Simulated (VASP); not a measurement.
# TiSnS4 (P4/mmm) in VASP: notebook

The runs below take TiSnS4 through relaxation of cell and atoms, with PBE.

All numbers are computed with VASP 6.6.1; they aren't measurements. Logs are shortened: lines on timing, memory, paths and dates and some standing lists are left out, and cuts for length are marked.

## Step 1: Starting point

Symmetry: P4/mmm, No. 123, tetragonal system. Conventional cell: a = 3.610 Å, b = 3.610 Å, c = 8.783 Å, α = 90.00°, β = 90.00°, γ = 90.00°. Around Ti (site symmetry 4/mmm) lie 10 S at 2.93 to 2.94 Å. Sn (site symmetry 4/mmm) has 10 S at 2.94 to 2.95 Å as nearest neighbours. Around S (site symmetry 4mm) lie 5 S at 2.89 to 2.96 Å and 4 Ti at 2.93 Å and 1 Sn at 2.95 Å. Around S (site symmetry 4mm) lie 5 S at 2.91 to 2.96 Å and 4 Sn at 2.94 Å and 1 Ti at 2.94 Å.

The cell was built by a generator and needn't be a form met in nature.

## Step 2: Relaxation of cell and atoms, PBE

The input, INCAR:

```
  PREC = Normal
  ENCUT = 520
  EDIFF = 1E-4
  ISMEAR = 0
  SIGMA = 0.15
  LREAL = F
  LASPH = T
  NELM = 60
  ALGO = Fast
  ISIF = 3
  LWAVE = F
  LCHARG = F
  GGA = PE
  IBRION = 2
  NSW = 24
  EDIFFG = -0.08
```

The input, KPOINTS:

```
regular mesh
0
Gamma
  4 4 2
```

The input, POSCAR:

```
TiSnS4
1.0
    3.6095066500      0.0000000000      0.0000000000
    0.0000000000      3.6095066500      0.0000000000
    0.0000000000      0.0000000000      8.7829492300
Ti Sn S
1 1 4
Direct
    0.0000000000      0.0000000000      0.0000000000
    0.5000000000      0.5000000000      0.5000000000
    0.5000000000      0.5000000000      0.1644560800
    0.0000000000      0.0000000000      0.6654502700
    0.0000000000      0.0000000000      0.3345497300
    0.5000000000      0.5000000000      0.8355439200
```

Potentials or basis: VASP PAW PBE potentials, release 64 (Ti_sv, Sn_d, S).

The run is started by

```
cat potpaw_PBE.64/Ti_sv/POTCAR potpaw_PBE.64/Sn_d/POTCAR potpaw_PBE.64/S/POTCAR > POTCAR
mpirun -np 1 vasp_std > vasp.out
```

OUTCAR:

```text
PREC = Normal
   ENCUT = 520
   EDIFF = 1E-4
   ISMEAR = 0
   LREAL = F
   LASPH = T
   NELM = 60
   ISIF = 3
   GGA = PE
   IBRION = 2
   NSW = 24
   EDIFFG = -0.08

 ion  position               nearest neighbor table
   1  0.000  0.000  0.000-
   2  0.500  0.500  0.500-   4 2.94   5 2.94   4 2.94   5 2.94   4 2.94   5 2.94   4 2.94   5 2.94
                             3 2.95   6 2.95
   3  0.500  0.500  0.164-   2 2.95
   4  0.000  0.000  0.665-   2 2.94   2 2.94   2 2.94   2 2.94
   5  0.000  0.000  0.335-   2 2.94   2 2.94   2 2.94   2 2.94
   6  0.500  0.500  0.836-   2 2.95

  LATTYP: Found a simple tetragonal cell.
 ALAT       =     3.6095066500
 C/A-ratio  =     2.4332824626

  Lattice vectors:

 A1 = (   3.6095066500,   0.0000000000,   0.0000000000)
 A2 = (   0.0000000000,   3.6095066500,   0.0000000000)
 A3 = (   0.0000000000,   0.0000000000,   8.7829492300)

Analysis of symmetry for initial positions (statically):
=====================================================================
 Subroutine PRICEL returns:
 Original cell was already a primitive cell.

 Routine SETGRP: Setting up the symmetry group for a
 simple tetragonal supercell.

 Subroutine GETGRP returns: Found 16 space group operations
 (whereof 16 operations were pure point group operations)
 out of a pool of 16 trial point group operations.

The static configuration has the point symmetry D_4h.

Analysis of symmetry for dynamics (positions and initial velocities):
=====================================================================
 Subroutine PRICEL returns:
 Original cell was already a primitive cell.

 Routine SETGRP: Setting up the symmetry group for a
 simple tetragonal supercell.

 Subroutine GETGRP returns: Found 16 space group operations
 (whereof 16 operations were pure point group operations)
 out of a pool of 16 trial point group operations.

The dynamic configuration has the point symmetry D_4h.

 Subroutine INISYM returns: Found 16 space group operations
 (whereof 16 operations are pure point group operations),
 and found     1 'primitive' translations

----------------------------------------------------------------------------------------

                                     Primitive cell

  volume of cell :     114.4290

  direct lattice vectors                    reciprocal lattice vectors
     3.609506650  0.000000000  0.000000000     0.277046172  0.000000000  0.000000000
     0.000000000  3.609506650  0.000000000     0.000000000  0.277046172  0.000000000
     0.000000000  0.000000000  8.782949230     0.000000000  0.000000000  0.113856971

  length of vectors
     3.609506650  3.609506650  8.782949230     0.277046172  0.277046172  0.113856971

  position of ions in fractional coordinates (direct lattice)
     0.000000000  0.000000000  0.000000000
     0.500000000  0.500000000  0.500000000
     0.500000000  0.500000000  0.164456080
     0.000000000  0.000000000  0.665450270
     0.000000000  0.000000000  0.334549730
     0.500000000  0.500000000  0.835543920

  ion indices of the primitive-cell ions
   primitive index   ion index
                 1           1
                 2           2
                 3           3
                 4           4
                 5           5
                 6           6

----------------------------------------------------------------------------------------

 KPOINTS: regular mesh

Automatic generation of k-mesh.
 Grid dimensions read from file:
 generate k-points for:    4    4    2

 Generating k-lattice:

  Cartesian coordinates                     Fractional coordinates (reciprocal lattice)
     0.069261543  0.000000000  0.000000000     0.250000000  0.000000000  0.000000000
     0.000000000  0.069261543  0.000000000     0.000000000  0.250000000  0.000000000
     0.000000000  0.000000000  0.056928486     0.000000000  0.000000000  0.500000000

  Length of vectors
     0.069261543  0.069261543  0.056928486

  Shift w.r.t. Gamma in fractional coordinates (k-lattice)
     0.000000000  0.000000000  0.000000000

 Subroutine IBZKPT returns following result:
 ===========================================

 Found     12 irreducible k-points:

 Following reciprocal coordinates:
            Coordinates               Weight
  0.000000  0.000000  0.000000      1.000000
  0.250000  0.000000  0.000000      4.000000
  0.500000  0.000000  0.000000      2.000000
  0.250000  0.250000  0.000000      4.000000
  0.500000  0.250000  0.000000      4.000000
  0.500000  0.500000  0.000000      1.000000
  0.000000  0.000000  0.500000      1.000000
  0.250000  0.000000  0.500000      4.000000
  0.500000  0.000000  0.500000      2.000000
  0.250000  0.250000  0.500000      4.000000
  0.500000  0.250000  0.500000      4.000000
  0.500000  0.500000  0.500000      1.000000
   k-points           NKPTS =     12   k-points in BZ     NKDIM =     12   number of bands    NBANDS=     30
   number of dos      NEDOS =    301   number of ions     NIONS =      6
   total plane-waves  NPLWV =  20000
   dimension x,y,z NGX =    20 NGY =   20 NGZ =   50
   dimension x,y,z NGXF=    40 NGYF=   40 NGZF=  100
   ions per type =               1   1   4
   NGX,Y,Z   is equivalent  to a cutoff of   9.21,  9.21,  9.46 a.u.
   NGXF,Y,Z  is equivalent  to a cutoff of  18.42, 18.42, 18.93 a.u.
 SYSTEM =  unknown system
   PREC   = normal    normal or accurate (medium, high low for compatibility)
   ISTART =      0    job   : 0-new  1-cont  2-samecut
   ICHARG =      2    charge: 1-file 2-atom 10-const
   ISPIN  =      1    spin polarized calculation?
   LNONCOLLINEAR =      F non collinear calculations
   LSORBIT =      F    spin-orbit coupling
   LASPH  =      T    aspherical Exc in radial PAW
   ENCUT  =  520.0 eV  38.22 Ry    6.18 a.u.   6.71  6.71 16.33*2*pi/ulx,y,z
   NELM   =     60;   NELMIN=  2; NELMDL= -5     # of ELM steps
   EDIFF  = 0.1E-03   stopping-criterion for ELM
   LREAL  =      F    real-space projection
   EDIFFG = -.8E-01   stopping-criterion for IOM
   NSW    =     24    number of steps for IOM
   IBRION =      2    ionic relax: 0-MD 1-quasi-New 2-CG
   NFREE  =      1    steps in history (QN), initial steepest desc. (CG)
   ISIF   =      3    stress and relaxation
   ISYM   =      2    0-nonsym 1-usesym 2-fastsym
   POTIM  = 0.5000    time-step for ionic-motion
   TEBEG  =    0.0;   TEEND  =   0.0 temperature during run
   PSTRESS=    0.0 pullay stress
   NELECT =      50.0000    total number of electrons
   NUPDOWN=      -1.0000    fix difference up-down
   EMIN   =  10.00;   EMAX   =-10.00  energy-range for DOS
   EFERMI =   0.00;   METHOD = LEGACY
   ISMEAR =     0;   SIGMA  =   0.15  broadening in eV -4-tet -1-fermi 0-gaus
   EFERMI_NEDOS =   21; number of points for ismear=-14 and -15
   IALGO  =     68    algorithm
   IMIX   =      4    mixing-type and parameters
     AMIX     =   0.40;   BMIX     =  1.00
     AMIX_MAG =   1.60;   BMIX_MAG =  1.00
  volume/ion in A,a.u.               =      19.07       128.70
  Fermi-wavevector in a.u.,A,eV,Ry     =   1.242280  2.347569 20.997320  1.543259
  Thomas-Fermi vector in A             =   2.376641
   LORBIT       =      0    0 simple, 1 ext, 2 COOP (PROOUT), +10 PAW based schemes
   GGA     = PE    functional components
   LHFCALC =     F    Hartree Fock is set to
   AEXX    =    0.0000 exact exchange contribution
   IVDW    =     0    specifies the selected vdW correction
   LEPSILON=     F    determine dielectric tensor
   LRPA    =     F    only Hartree local field effects (RPA)
 conjugate gradient relaxation of ions
 non-spin polarized calculation
 RMM-DIIS sequential band-by-band and
 Gauss-broadening in eV      SIGMA  =   0.15
  energy-cutoff  :      520.00
  volume of cell :      114.43
 maximum number of plane-waves:      3112
   NGX = 13   NGY = 13   NGZ = 33

--------------------------------------- Ionic step        1  -------------------------------------------

 number of electron      50.0000086 magnetization

 Free energy of the ion-electron system (eV)
  ---------------------------------------------------
  ext. energy  EPLUGINS =         0.00000000
  ---------------------------------------------------
  free energy    TOTEN  =       -28.59914357 eV

  energy without entropy =      -28.56389190  energy(sigma->0) =      -28.58151773

------------------------ aborting loop because EDIFF is reached ----------------------------------------

  FORCE on cell =-STRESS in cart. coord.  units (eV):
  Direction    XX          YY          ZZ          XY          YZ          ZX
  --------------------------------------------------------------------------------------
  -------------------------------------------------------------------------------------
  Total       -5.9089825     -5.9089825     -5.1126813      0.0000000      0.0000000      0.0000000
  in kB      -82.7346096    -82.7346096    -71.5851991      0.0000000      0.0000000      0.0000000
  external PRESSURE =     -79.0181395 kB  Pullay stress =       0.0000000 kB
[... 101 lines left out ...]
  FREE ENERGIE OF THE ION-ELECTRON SYSTEM (eV)
  ---------------------------------------------------
  free  energy   TOTEN  =       -29.2055162468 eV

  energy  without entropy=      -29.1704152798  energy(sigma->0) =      -29.18796576

[... ionic steps 4 to 10 ...]

--------------------------------------- Ionic step       11  -------------------------------------------

 number of electron      49.9999947 magnetization

------------------------ aborting loop because EDIFF is reached ----------------------------------------

  FORCE on cell =-STRESS in cart. coord.  units (eV):
  Direction    XX          YY          ZZ          XY          YZ          ZX
  --------------------------------------------------------------------------------------
  -------------------------------------------------------------------------------------
  Total        0.2708323      0.2708323      0.0591376      0.0000000      0.0000000     -0.0000000
  in kB        4.0704407      4.0704407      0.8888011      0.0000000      0.0000000     -0.0000000
  external PRESSURE =       3.0098942 kB  Pullay stress =       0.0000000 kB
[... 65 lines left out ...]
  energy  without entropy=      -29.7092963056  energy(sigma->0) =      -29.72983436

--------------------------------------- Ionic step       13  -------------------------------------------

 number of electron      49.9999938 magnetization

 Free energy of the ion-electron system (eV)
  ---------------------------------------------------
  ext. energy  EPLUGINS =         0.00000000
  ---------------------------------------------------
  free energy    TOTEN  =       -29.75157438 eV

  energy without entropy =      -29.71042734  energy(sigma->0) =      -29.73100086

 E-fermi :   8.0096     XC(G=0): -10.9552

 val. band max:        7.9731169931   @ k =   0.2500   0.2500   0.0000
 cond. band min:       8.0142768230   @ k =   0.2500   0.0000   0.0000
 fundamental gap:      0.0411598299
 Fermi energy:         8.0095925197

 k-point     1 :       0.0000    0.0000    0.0000
  band No.  band energies     occupation
      1     -49.8479      2.00000
      2     -26.1165      2.00000
      3     -26.1165      2.00000
      4     -26.0087      2.00000
      5     -13.3844      2.00000
      6     -13.3221      2.00000
[... 418 lines left out ...]
  FREE ENERGIE OF THE ION-ELECTRON SYSTEM (eV)
  ---------------------------------------------------
  free  energy   TOTEN  =       -29.7515743776 eV

  energy  without entropy=      -29.7104273436  energy(sigma->0) =      -29.73100086

 reached required accuracy - stopping structural energy minimisation
```

It took 3.8 min on 1 thread of Intel Xeon Platinum 8259CL at 2.50GHz (Skylake/Cascade Lake), shared host; peak memory 0.19 GiB.

What came out:

```yaml
Free_energy: -29.7516 eV
Relaxed_volume: 17.73 Å³/atom
Relaxed_cell: a = 3.468 Å, b = 3.468 Å, c = 8.848 Å, α = 90.00°, β = 90.00°, γ = 90.00°
Space_group_after_relaxing_to_0.05_Å: P4/mmm (No. 123)
Energy_gained_by_relaxing: 192.1 meV/atom
Ionic_steps: 13
Pressure_after_relaxing: 0.4 GPa
Largest_force_after_relaxing: 0.049 eV/Å
Band_gap_on_the_k_mesh: none (metal or under the smearing width)
```

Forces on the atoms (eV/Å):
```
Ti   0.000  0.000  0.000
Sn   0.000  0.000  0.000
S    0.000  0.000  0.049
S    0.000  0.000 -0.016
S    0.000  0.000  0.016
S    0.000  0.000 -0.049
```

The path:
```tsv
step	energy change (eV)	largest force (eV/Å)	pressure (GPa)	volume (Å³)
1	0.0000	1.9540	-7.90	114.43
2	-0.6062	1.3690	3.50	99.55
3	-0.6064	1.3655	3.65	99.38
4	-0.9036	0.5754	3.19	100.28
5	-1.0534	0.2544	3.79	101.32
6	-1.0677	0.1304	4.22	101.71
7	-1.1066	0.2608	-3.25	110.97
8	-1.1392	0.2001	-0.26	107.15
9	-1.1485	0.1677	-0.01	107.22
10	-1.1489	0.1329	-0.30	107.22
11	-1.1511	0.1293	0.30	106.60
12	-1.1512	0.1220	0.66	106.32
13	-1.1524	0.0493	0.36	106.40
```

Final structure:
```cif
data_structure
_symmetry_space_group_name_H-M 'P 1'
_symmetry_Int_Tables_number 1
_cell_length_a 3.4678
_cell_length_b 3.4678
_cell_length_c 8.8476
_cell_angle_alpha 90.000
_cell_angle_beta 90.000
_cell_angle_gamma 90.000
_cell_volume 106.40
loop_
_atom_site_label
_atom_site_type_symbol
_atom_site_fract_x
_atom_site_fract_y
_atom_site_fract_z
_atom_site_occupancy
Ti1 Ti 0.00000 0.00000 0.00000 1
Sn1 Sn 0.50000 0.50000 0.50000 1
S1 S 0.50000 0.50000 0.12142 1
S2 S 0.00000 0.00000 0.67971 1
S3 S 0.00000 0.00000 0.32029 1
S4 S 0.50000 0.50000 0.87858 1
```

Levels at points of the mesh, in eV from the Fermi level:
```csv
k point,band 23,band 24,band 25,band 26,band 27,band 28
"(0.00, 0.00, 0.00)",-1.53,-0.49,-0.07,-0.07,0.19,0.31
"(0.50, 0.00, 0.00)",-0.75,0.02,0.15,0.46,0.63,0.71
"(0.50, 0.50, 0.00)",-1.94,-1.94,-1.38,-0.30,1.32,1.34
"(0.00, 0.00, 0.50)",-1.00,-0.99,-0.50,-0.50,0.19,1.35
"(0.50, 0.00, 0.50)",-0.97,-0.53,-0.48,0.11,0.60,1.01
"(0.50, 0.50, 0.50)",-2.66,-2.66,-2.19,1.32,1.45,1.61
```

Caveat: the k mesh is coarse (spacing up to 0.44 Å⁻¹), so the values aren't converged; the relaxation stopped at a loose force limit of 0.08 eV/Å, so its end isn't a converged minimum.

## Step 3: Relaxation of cell and atoms, PBE

This run uses another cell than the first one, of 18.45 Å³/atom, 0.968 times its volume.

INCAR is that of step 2.

The input, KPOINTS:

```
regular mesh
0
Gamma
  4 4 4
```

The input, POSCAR:

```
TiSnS4
1.0
    2.1392188200      1.2350785600      6.9842538600
   -2.1392188200      1.2350785600      6.9842538600
    0.0000000000     -2.4701571200      6.9842538600
Ti Sn S
1 1 4
Direct
    0.0000000000      0.0000000000      0.0000000000
    0.5000000000      0.5000000000      0.5000000000
    0.6198467000      0.6198467000      0.6198467000
    0.1290396600      0.1290396600      0.1290396600
    0.8709603400      0.8709603400      0.8709603400
    0.3801533000      0.3801533000      0.3801533000
```

Potentials or basis: VASP PAW PBE potentials, release 64 (Ti_sv, Sn_d, S).

The run is started by

```
cat potpaw_PBE.64/Ti_sv/POTCAR potpaw_PBE.64/Sn_d/POTCAR potpaw_PBE.64/S/POTCAR > POTCAR
mpirun -np 1 vasp_std > vasp.out
```

Run time: 19 min. Hardware: 1 thread of Intel Xeon Platinum 8259CL at 2.50GHz (Skylake/Cascade Lake), shared host; peak memory 0.3 GiB.

Results (log left out):

* Free energy: -31.3394 eV
* Relaxed volume: 20.53 Å³/atom
* Relaxed cell: a = 7.951 Å, b = 7.951 Å, c = 7.951 Å, α = 31.69°, β = 31.69°, γ = 31.69°
* Space group after relaxing (to 0.05 Å): R-3m (No. 166)
* Energy gained by relaxing: 327.4 meV/atom
* Ionic steps: 24
* Pressure after relaxing: -0.1 GPa
* Largest force after relaxing: 0.079 eV/Å
* Band gap on the k mesh: none (metal or under the smearing width)

Forces on the atoms (eV/Å):
```
Ti   0.000  0.000  0.000
Sn   0.000  0.000  0.000
S    0.000  0.000 -0.079
S    0.000  0.000  0.008
S    0.000  0.000 -0.008
S    0.000  0.000  0.079
```

Stress tensor (GPa, compression positive):
```
 0.10  0.00  0.00
 0.00  0.10  0.00
 0.00  0.00 -0.41
```

The path:
| step | energy change (eV) | largest force (eV/Å) | pressure (GPa) | volume (Å³) |
| --- | --- | --- | --- | --- |
| 1 | 0.0000 | 1.8994 | 9.20 | 110.72 |
| 2 | -0.5861 | 1.0609 | -4.82 | 128.56 |
| 3 | -0.6054 | 1.1496 | -3.26 | 125.46 |
| 4 | -0.9588 | 1.0299 | -2.34 | 123.00 |
| 5 | -1.3792 | 1.2025 | 4.56 | 115.59 |
| 6 | -1.4093 | 1.0396 | 1.25 | 118.20 |
| 7 | -1.4346 | 0.9783 | 2.33 | 117.20 |
| 8 | -1.6531 | 0.5232 | 0.10 | 120.45 |
| 9 | -1.7302 | 0.6274 | -1.09 | 123.00 |
| 10 | -1.7145 | 0.7965 | -2.78 | 128.19 |
| 11 | -1.7518 | 0.6912 | -1.81 | 125.20 |
| 12 | -1.9361 | 0.1651 | 0.66 | 121.37 |
| 13 | -1.9369 | 0.1460 | 0.64 | 121.51 |
| 14 | -1.9480 | 0.1834 | -0.30 | 123.38 |
| 15 | -1.9482 | 0.2231 | -0.71 | 124.13 |
| 16 | -1.9554 | 0.1728 | -0.49 | 124.01 |
| 17 | -1.9590 | 0.1357 | -0.27 | 123.86 |
| 18 | -1.9592 | 0.1406 | -0.18 | 123.82 |
| 19 | -1.9635 | 0.0999 | -0.05 | 123.43 |
| 20 | -1.9640 | 0.0814 | 0.31 | 122.87 |
| 21 | -1.9647 | 0.0834 | 0.24 | 123.06 |
| 22 | -1.9647 | 0.0956 | 0.40 | 123.14 |
| 23 | -1.9643 | 0.0924 | 0.15 | 123.28 |
| 24 | -1.9646 | 0.0794 | -0.07 | 123.20 |

Final structure:
```
Ti Sn S
1.0
     2.17102    1.25344    7.54542
    -2.17102    1.25344    7.54542
     0.00000   -2.50688    7.54542
Ti Sn S
1 1 4
Direct
  0.00000 0.00000 0.00000
  0.50000 0.50000 0.50000
  0.65436 0.65436 0.65436
  0.10970 0.10970 0.10970
  0.89030 0.89030 0.89030
  0.34564 0.34564 0.34564
```

Levels at points of the mesh, in eV from the Fermi level:
```
           k point  band 22  band 23  band 24  band 25  band 26  band 27  band 28  band 29
(0.00, 0.00, 0.00)    -2.03    -0.91    -0.56    -0.56     0.05     1.01     1.01     1.88
(0.50, 0.00, 0.00)    -1.47    -1.46    -1.14    -0.17     0.57     0.97     1.42     1.91
(0.50, 0.50, 0.00)    -2.34    -2.12    -1.19     0.17     1.01     1.12     1.71     2.19
(0.50, 0.50, 0.50)    -2.34    -0.86    -0.54    -0.54    -0.05     0.82     0.82     1.69
```

Caveat: the k mesh is coarse (spacing up to 0.43 Å⁻¹), so the values aren't converged; the relaxation stopped at a loose force limit of 0.08 eV/Å, so its end isn't a converged minimum.

(Part 1 of 2 ends here.)
